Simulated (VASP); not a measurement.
OSZICAR of a VASP run on PbI$_{2}$ (space group P-3m1):

File OSZICAR:
```
       N       E                     dE             d eps       ncg     rms          rms(c)
DAV:   1     0.180914360354E+03    0.18091E+03   -0.88441E+03   636   0.857E+02
DAV:   2     0.506219150329E+01   -0.17585E+03   -0.17200E+03   780   0.274E+02
DAV:   3    -0.909297860843E+01   -0.14155E+02   -0.14108E+02   736   0.835E+01
DAV:   4    -0.947664577849E+01   -0.38367E+00   -0.38315E+00   866   0.191E+01
DAV:   5    -0.948025388113E+01   -0.36081E-02   -0.36079E-02   738   0.151E+00    0.302E+00
DAV:   6    -0.922480116118E+01    0.25545E+00   -0.65331E-01   746   0.522E+00    0.198E+00
DAV:   7    -0.921088480837E+01    0.13916E-01   -0.19940E-01   692   0.219E+00    0.971E-01
DAV:   8    -0.921222445161E+01   -0.13396E-02   -0.25993E-02   662   0.144E+00    0.210E-01
DAV:   9    -0.921194912052E+01    0.27533E-03   -0.54674E-03   654   0.520E-01    0.931E-02
DAV:  10    -0.921202799650E+01   -0.78876E-04   -0.54267E-04   656   0.179E-01    0.284E-02
DAV:  11    -0.921204603920E+01   -0.18043E-04   -0.61169E-05   704   0.451E-02    0.164E-02
DAV:  12    -0.921204575255E+01    0.28666E-06   -0.10708E-05   714   0.186E-02    0.561E-03
DAV:  13    -0.921204590635E+01   -0.15381E-06   -0.78534E-07   396   0.507E-03
   1 F= -.92120459E+01 E0= -.92120459E+01  d E =-.736643E-10
```

Problem. Which electronic solver shows in the log?

Solution. It is blocked Davidson (ALGO = Normal, or the opening steps of other solvers). The INCAR had ALGO = Normal.

Problem. Can the final energy be trusted as converged?

Solution. Only in the electronic loop: the last energy changes are below EDIFF. Convergence with k-mesh and cutoff can't be told from this one log. The run used EDIFF = 1E-6, NELM = 100 (PBEsol GGA, plane waves, VASP's PBE PAW potentials (set 64)).

The structure comes from a computed database's PbI2 entry; how it stands against other phases isn't given here. The cell was not relaxed at this level. The run is one of a series of settings (KPOINTS 6×6×3 Γ-centred mesh against the base run), some of them coarse on purpose.
